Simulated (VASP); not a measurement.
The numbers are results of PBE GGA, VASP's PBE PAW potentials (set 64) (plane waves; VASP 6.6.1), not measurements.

VASP input:

**INCAR**
```
! general
SYSTEM = AlB2
PREC   = Accurate
ENCUT  = 520
LREAL  = .FALSE.   ! projection in real space or not
LASPH  = .TRUE.   ! aspherical one-centre terms
NELECT = 9.1

! electronic loop
EDIFF  = 1E-6
NELM   = 100   ! most electronic steps
ALGO   = Normal

! smearing
ISMEAR = 0   ! Gaussian
SIGMA  = 0.05

! functional
GGA    = PE

! ions
ISIF   = 2

! output
LWAVE  = .FALSE.
LCHARG = .FALSE.
```

### KPOINTS
```
kpoints
0
Gamma
11 11 9
0 0 0
```

**POSCAR**
```
AlB2
1
    1.5050000000    -2.6067360000     0.0000000000
    1.5050000000     2.6067360000     0.0000000000
    0.0000000000     0.0000000000     3.2600000000
Al B
1 2
Direct
  0.0000000000   0.0000000000   0.0000000000
  0.3333330000   0.6666670000   0.5000000000
  0.6666670000   0.3333330000   0.5000000000
```

POTCAR, in this order: Al B (PBE.64 set). Program: vasp_std.

Output of the run:

File OSZICAR:
```
       N       E                     dE             d eps       ncg     rms          rms(c)
DAV:   1     0.638587793798E+01    0.63859E+01   -0.38838E+03  1344   0.870E+02
DAV:   2    -0.175435116872E+02   -0.23929E+02   -0.22715E+02  1872   0.126E+02
DAV:   3    -0.178070532574E+02   -0.26354E+00   -0.26281E+00  1672   0.156E+01
DAV:   4    -0.178075754998E+02   -0.52224E-03   -0.52224E-03  2008   0.668E-01
DAV:   5    -0.178075765600E+02   -0.10602E-05   -0.10597E-05  1744   0.157E-02    0.549E+00
DAV:   6    -0.164579479574E+02    0.13496E+01   -0.30038E+00  1456   0.103E+01    0.256E+00
DAV:   7    -0.162651786871E+02    0.19277E+00   -0.94178E-01  1784   0.578E+00    0.895E-01
DAV:   8    -0.162622921536E+02    0.28865E-02   -0.12262E-02  1440   0.127E+00    0.179E-01
DAV:   9    -0.162622042303E+02    0.87923E-04   -0.79928E-04  1904   0.191E-01    0.689E-02
DAV:  10    -0.162622000318E+02    0.41985E-05   -0.42300E-05  1664   0.484E-02    0.188E-02
DAV:  11    -0.162622007060E+02   -0.67419E-06   -0.96915E-07  1416   0.110E-02
   1 F= -.16262201E+02 E0= -.16261848E+02  d E =-.706113E-03
```

OUTCAR:
```
------------------------ aborting loop because EDIFF is reached ----------------------------------------
  FORCE on cell =-STRESS in cart. coord.  units (eV):
  Direction    XX          YY          ZZ          XY          YZ          ZX
  --------------------------------------------------------------------------------------
  Total        0.8138561      0.8138558      2.1817354     -0.0000000     -0.0000000      0.0000000
  in kB       50.9773272     50.9773090    136.6568826     -0.0000000     -0.0000000      0.0000000
  external PRESSURE =      79.5371729 kB  Pullay stress =       0.0000000 kB
  volume of cell :       25.58
      direct lattice vectors                 reciprocal lattice vectors
     1.505000000 -2.606736000  0.000000000     0.332225914 -0.191810755  0.000000000
     1.505000000  2.606736000  0.000000000     0.332225914  0.191810755  0.000000000
     0.000000000  0.000000000  3.260000000     0.000000000  0.000000000  0.306748466
 POSITION                                       TOTAL-FORCE (eV/Angst)
 -----------------------------------------------------------------------------------
      0.00000      0.00000      0.00000         0.000000     -0.000000      0.000000
      1.50500      0.86891      1.63000        -0.000000      0.000000      0.000000
      1.50500     -0.86891      1.63000         0.000000     -0.000000      0.000000
 -----------------------------------------------------------------------------------
    total drift:                                0.000000     -0.000000      0.000000
  FREE ENERGIE OF THE ION-ELECTRON SYSTEM (eV)
  ---------------------------------------------------
  free  energy   TOTEN  =       -16.2622007060 eV

  energy  without entropy=      -16.2614945933  energy(sigma->0) =      -16.26184765
```
(Selected blocks of OUTCAR.)

The cell is charged, with a uniform compensating background.

The compound is AlB2 in the AlB2 type structure. The cell was not relaxed at this level. The run is one of a series of settings (ISMEAR = 0, NELECT = 9.1, SIGMA = 0.05 against the base run), some of them coarse on purpose. The electron count is odd and the run is not spin-polarised, which forces a metal.
